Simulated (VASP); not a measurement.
# LuAgTe2 (alpha-NaFeO2 type (invented)) (C2/m) in VASP: relaxation of the atoms with PBE

Aim: the relaxation of the atoms of LuAgTe2 (alpha-NaFeO2 type (invented)) with PBE.

Program: VASP 6.6.1. These are calculated values, not measurements. Logs are shortened: lines on timing, memory, paths and dates and some standing lists are left out, and cuts for length are marked.

## (1) The cell of the first run

Symmetry: C2/m, No. 12, monoclinic system. The conventional cell has a = 7.518 Å, b = 4.319 Å, c = 7.463 Å, α = 90.00°, β = 109.62°, γ = 90.00°. Ag (site symmetry 2/m) has 6 Te at 3.06 Å within 4.0 Å. Within 4.0 Å of Lu (site symmetry 2/m) lie 6 Te at 3.05 to 3.06 Å. Within 4.0 Å of Te (site symmetry m) lie 3 Lu at 3.05 to 3.06 Å and 3 Ag at 3.06 Å.

## (2) Relaxation of the atoms, PBE (strain xx of -0.005)

INCAR reads:

```
SYSTEM = LuAgTe2
ALGO = Normal
EDIFF = 1E-6
EDIFFG = -0.002
ENCUT = 520
GGA = PE
IBRION = 2
ISIF = 2
ISMEAR = 0
KPAR = 4
LASPH = .TRUE.
LCHARG = .FALSE.
LREAL = .FALSE.
LWAVE = .FALSE.
NELM = 60
NSW = 50
PREC = Accurate
SIGMA = 0.01
```

KPOINTS reads:

```
k-points
0
G
  6 6 6
  0 0 0
```

POSCAR reads:

```
LuAgTe2
1.0
    2.1592900654      1.2529311995      7.0301892867
   -2.1592900654      1.2529311995      7.0301892867
    0.0000000000     -2.5058628724      7.0301892023
Ag Lu Te
1 1 2
Direct
    1.0000000000      0.0000000000      0.0000000000
    0.5000000000      0.5000000000      0.5000000000
    0.2497224546      0.2497224546      0.2497224546
    0.7502775454      0.7502775454      0.7502775454
```

Potentials or basis: VASP PAW PBE potentials, release 64 (Ag, Lu, Te).

Launch:

```
cat potpaw_PBE.64/Ag/POTCAR potpaw_PBE.64/Lu/POTCAR potpaw_PBE.64/Te/POTCAR > POTCAR
mpirun -np 4 vasp_std > vasp.out
```

OUTCAR:

```text
SYSTEM = LuAgTe2
   EDIFF = 1E-6
   EDIFFG = -0.002
   ENCUT = 520
   GGA = PE
   IBRION = 2
   ISIF = 2
   ISMEAR = 0
   LASPH = .TRUE.
   LREAL = .FALSE.
   NELM = 60
   NSW = 50
   PREC = Accurate

 ion  position               nearest neighbor table
   1  0.000  0.000  0.000-   4 3.06   4 3.06   3 3.06   3 3.06   4 3.06   3 3.06
   2  0.500  0.500  0.500-   3 3.05   3 3.05   4 3.05   4 3.05   3 3.06   4 3.06
   3  0.250  0.250  0.250-   2 3.05   2 3.05   1 3.06   1 3.06   2 3.06   1 3.06
   4  0.750  0.750  0.750-   2 3.05   2 3.05   1 3.06   1 3.06   2 3.06   1 3.06

  LATTYP: Found a base centered monoclinic cell.
 ALAT       =     7.5175881438
 B/A-ratio  =     0.5744635178
 C/A-ratio  =     0.9927968922
 COS(beta)  =    -0.3357517897

  Lattice vectors:

 A1 = (   2.1592900654,   3.7587940719,   0.0000000844)
 A2 = (  -2.1592900654,   3.7587940719,   0.0000000844)
 A3 = (   0.0000000000,  -2.5058628724,   7.0301892023)

Analysis of symmetry for initial positions (statically):
=====================================================================
 Subroutine PRICEL returns:
 Original cell was already a primitive cell.

 Routine SETGRP: Setting up the symmetry group for a
 base centered monoclinic supercell.

 Subroutine GETGRP returns: Found  4 space group operations
 (whereof  4 operations were pure point group operations)
 out of a pool of  4 trial point group operations.

The static configuration has the point symmetry C_2h.

Analysis of symmetry for dynamics (positions and initial velocities):
=====================================================================
 Subroutine PRICEL returns:
 Original cell was already a primitive cell.

 Routine SETGRP: Setting up the symmetry group for a
 base centered monoclinic supercell.

 Subroutine GETGRP returns: Found  4 space group operations
 (whereof  4 operations were pure point group operations)
 out of a pool of  4 trial point group operations.

The dynamic configuration has the point symmetry C_2h.

 Subroutine INISYM returns: Found  4 space group operations
 (whereof  4 operations are pure point group operations),
 and found     1 'primitive' translations

----------------------------------------------------------------------------------------

                                     Primitive cell

  volume of cell :     114.1186

  direct lattice vectors                    reciprocal lattice vectors
     2.159290065  1.252931200  7.030189287     0.231557588  0.133021386  0.047414563
    -2.159290065  1.252931200  7.030189287    -0.231557588  0.133021386  0.047414563
     0.000000000 -2.505862872  7.030189202     0.000000000 -0.266042775  0.047414554

  length of vectors
     7.460290315  7.460290315  7.463438146     0.271222688  0.271222688  0.270234894

  position of ions in fractional coordinates (direct lattice)
     0.000000000  0.000000000  0.000000000
     0.500000000  0.500000000  0.500000000
     0.249722455  0.249722455  0.249722455
     0.750277545  0.750277545  0.750277545

  ion indices of the primitive-cell ions
   primitive index   ion index
                 1           1
                 2           2
                 3           3
                 4           4

----------------------------------------------------------------------------------------

 KPOINTS: k-points

Automatic generation of k-mesh.
 Grid dimensions read from file:
 generate k-points for:    6    6    6

 Generating k-lattice:

  Cartesian coordinates                     Fractional coordinates (reciprocal lattice)
     0.038592931  0.022170231  0.007902427     0.166666667  0.000000000  0.000000000
    -0.038592931  0.022170231  0.007902427     0.000000000  0.166666667  0.000000000
     0.000000000 -0.044340462  0.007902426     0.000000000  0.000000000  0.166666667

  Length of vectors
     0.045203781  0.045203781  0.045039149

  Shift w.r.t. Gamma in fractional coordinates (k-lattice)
     0.000000000  0.000000000  0.000000000

 Subroutine IBZKPT returns following result:
 ===========================================

 Found     68 irreducible k-points:

 Following reciprocal coordinates:
            Coordinates               Weight
  0.000000  0.000000  0.000000      1.000000
  0.166667  0.000000 -0.000000      4.000000
  0.333333  0.000000 -0.000000      4.000000
  0.500000  0.000000  0.000000      2.000000
  0.166667  0.166667 -0.000000      2.000000
  0.333333  0.166667 -0.000000      4.000000
[... 16 lines left out ...]
 -0.333333  0.166667  0.166667      4.000000
 -0.166667  0.166667  0.166667      4.000000
 [... further k-points ...]
   k-points           NKPTS =     68   k-points in BZ     NKDIM =     68   number of bands    NBANDS=     28
   number of dos      NEDOS =    301   number of ions     NIONS =      4
   total plane-waves  NPLWV = 175616
   dimension x,y,z NGX =    56 NGY =   56 NGZ =   56
   dimension x,y,z NGXF=   112 NGYF=  112 NGZF=  112
   ions per type =               1   1   2
   NGX,Y,Z   is equivalent  to a cutoff of  12.48, 12.48, 12.47 a.u.
   NGXF,Y,Z  is equivalent  to a cutoff of  24.96, 24.96, 24.95 a.u.
 SYSTEM =  LuAgTe2
   PREC   = accura    normal or accurate (medium, high low for compatibility)
   ISTART =      0    job   : 0-new  1-cont  2-samecut
   ICHARG =      2    charge: 1-file 2-atom 10-const
   ISPIN  =      1    spin polarized calculation?
   LNONCOLLINEAR =      F non collinear calculations
   LSORBIT =      F    spin-orbit coupling
   LASPH  =      T    aspherical Exc in radial PAW
   ENCUT  =  520.0 eV  38.22 Ry    6.18 a.u.  13.87 13.87 13.88*2*pi/ulx,y,z
   NELM   =     60;   NELMIN=  2; NELMDL= -5     # of ELM steps
   EDIFF  = 0.1E-05   stopping-criterion for ELM
   LREAL  =      F    real-space projection
   EDIFFG = -.2E-02   stopping-criterion for IOM
   NSW    =     50    number of steps for IOM
   IBRION =      2    ionic relax: 0-MD 1-quasi-New 2-CG
   NFREE  =      1    steps in history (QN), initial steepest desc. (CG)
   ISIF   =      2    stress and relaxation
   ISYM   =      2    0-nonsym 1-usesym 2-fastsym
   POTIM  = 0.5000    time-step for ionic-motion
   TEBEG  =    0.0;   TEEND  =   0.0 temperature during run
   PSTRESS=    0.0 pullay stress
   NELECT =      48.0000    total number of electrons
   NUPDOWN=      -1.0000    fix difference up-down
   EMIN   =  10.00;   EMAX   =-10.00  energy-range for DOS
   EFERMI =   0.00;   METHOD = LEGACY
   ISMEAR =     0;   SIGMA  =   0.01  broadening in eV -4-tet -1-fermi 0-gaus
   EFERMI_NEDOS =   21; number of points for ismear=-14 and -15
   IALGO  =     38    algorithm
   IMIX   =      4    mixing-type and parameters
     AMIX     =   0.40;   BMIX     =  1.00
     AMIX_MAG =   1.60;   BMIX_MAG =  1.00
  volume/ion in A,a.u.               =      28.53       192.53
  Fermi-wavevector in a.u.,A,eV,Ry     =   1.226600  2.317938 20.470622  1.504548
  Thomas-Fermi vector in A             =   2.361595
   LORBIT       =      0    0 simple, 1 ext, 2 COOP (PROOUT), +10 PAW based schemes
   GGA     = PE    functional components
   LHFCALC =     F    Hartree Fock is set to
   AEXX    =    0.0000 exact exchange contribution
   IVDW    =     0    specifies the selected vdW correction
   LEPSILON=     F    determine dielectric tensor
   LRPA    =     F    only Hartree local field effects (RPA)
 conjugate gradient relaxation of ions
 non-spin polarized calculation
 Gauss-broadening in eV      SIGMA  =   0.01
  energy-cutoff  :      520.00
  volume of cell :      114.12
 maximum number of plane-waves:      3087
   NGX = 27   NGY = 27   NGZ = 27

--------------------------------------- Ionic step        1  -------------------------------------------

 number of electron      47.9999999 magnetization

 Free energy of the ion-electron system (eV)
  ---------------------------------------------------
  ext. energy  EPLUGINS =         0.00000000
  ---------------------------------------------------
  free energy    TOTEN  =       -16.59732250 eV

  energy without entropy =      -16.59732250  energy(sigma->0) =      -16.59732250

------------------------ aborting loop because EDIFF is reached ----------------------------------------

  FORCE on cell =-STRESS in cart. coord.  units (eV):
  Direction    XX          YY          ZZ          XY          YZ          ZX
  --------------------------------------------------------------------------------------
  -------------------------------------------------------------------------------------
  Total        0.3775361      0.1754765      0.1623616      0.0000000      0.0342393      0.0000000
  in kB        5.3004468      2.4636162      2.2794889      0.0000000      0.4807057      0.0000000
  external PRESSURE =       3.3478506 kB  Pullay stress =       0.0000000 kB
[... 175 lines left out ...]
  energy  without entropy=      -16.5974681199  energy(sigma->0) =      -16.59746812

--------------------------------------- Ionic step        6  -------------------------------------------

 number of electron      47.9999999 magnetization

 Free energy of the ion-electron system (eV)
  ---------------------------------------------------
  ext. energy  EPLUGINS =         0.00000000
  ---------------------------------------------------
  free energy    TOTEN  =       -16.59747230 eV

  energy without entropy =      -16.59747230  energy(sigma->0) =      -16.59747230

 E-fermi :   5.3930     XC(G=0):  -9.9133

 val. band max:        5.2130321848   @ k =   0.5000   0.5000   0.5000
 cond. band min:       5.8159685377   @ k =   0.5000   0.5000   0.0000
 fundamental gap:      0.6029363529
 Fermi energy:         5.3929768162

 k-point     1 :       0.0000    0.0000    0.0000
  band No.  band energies     occupation
      1     -51.6764      2.00000
      2     -22.3484      2.00000
      3     -22.3065      2.00000
      4     -22.3059      2.00000
      5      -6.5055      2.00000
      6      -5.4189      2.00000
[... 733 lines left out ...]
     27       8.1413      0.00000
     28       8.2314      0.00000

 [... further k-points ...]
[... 5 lines left out ...]
  --------------------------------------------------------------------------------------
  -------------------------------------------------------------------------------------
  Total        0.3734173      0.1778200      0.1455954      0.0000000      0.0142839      0.0000000
  in kB        5.2426210      2.4965182      2.0440977      0.0000000      0.2005394      0.0000000
  external PRESSURE =       3.2610790 kB  Pullay stress =       0.0000000 kB
[... 19 lines left out ...]
  FREE ENERGIE OF THE ION-ELECTRON SYSTEM (eV)
  ---------------------------------------------------
  free  energy   TOTEN  =       -16.5974723044 eV

  energy  without entropy=      -16.5974723044  energy(sigma->0) =      -16.59747230

 reached required accuracy - stopping structural energy minimisation
```

It took 3.4 min on 4 MPI ranks of Intel Xeon 6975P-C (Granite Rapids), shared host; peak memory 0.64 GiB.

What came out:

| Quantity | Value |
| --- | --- |
| Free energy | -16.5975 eV |
| Energy gained by relaxing | 0.0 meV/atom |
| Ionic steps | 6 |
| Pressure after relaxing | 0.3 GPa |
| Band gap on the k mesh | 0.60 eV, indirect (least direct gap 1.60 eV) |

The path:
```csv
step,energy change (eV),largest force (eV/Å),pressure (GPa)
1,0.0000,0.0309,0.33
2,-0.0001,0.0210,0.39
3,-0.0001,0.0048,0.32
4,-0.0001,0.0048,0.33
5,-0.0001,0.0036,0.33
6,-0.0001,0.0006,0.33
```

Final structure:
```
CELL_PARAMETERS angstrom
2.15929 1.25293 7.03019
-2.15929 1.25293 7.03019
0.00000 -2.50586 7.03019
ATOMIC_POSITIONS crystal
Ag 0.00000 0.00000 0.00000
Lu 0.50000 0.50000 0.50000
Te 0.25029 0.25029 0.24920
Te 0.74971 0.74971 0.75080
```

Caveat: the cell differs from its parent crystal (strain xx of -0.005); spin-orbit coupling is left out, which moves the levels of the heavy elements. A k mesh can miss the band edges.
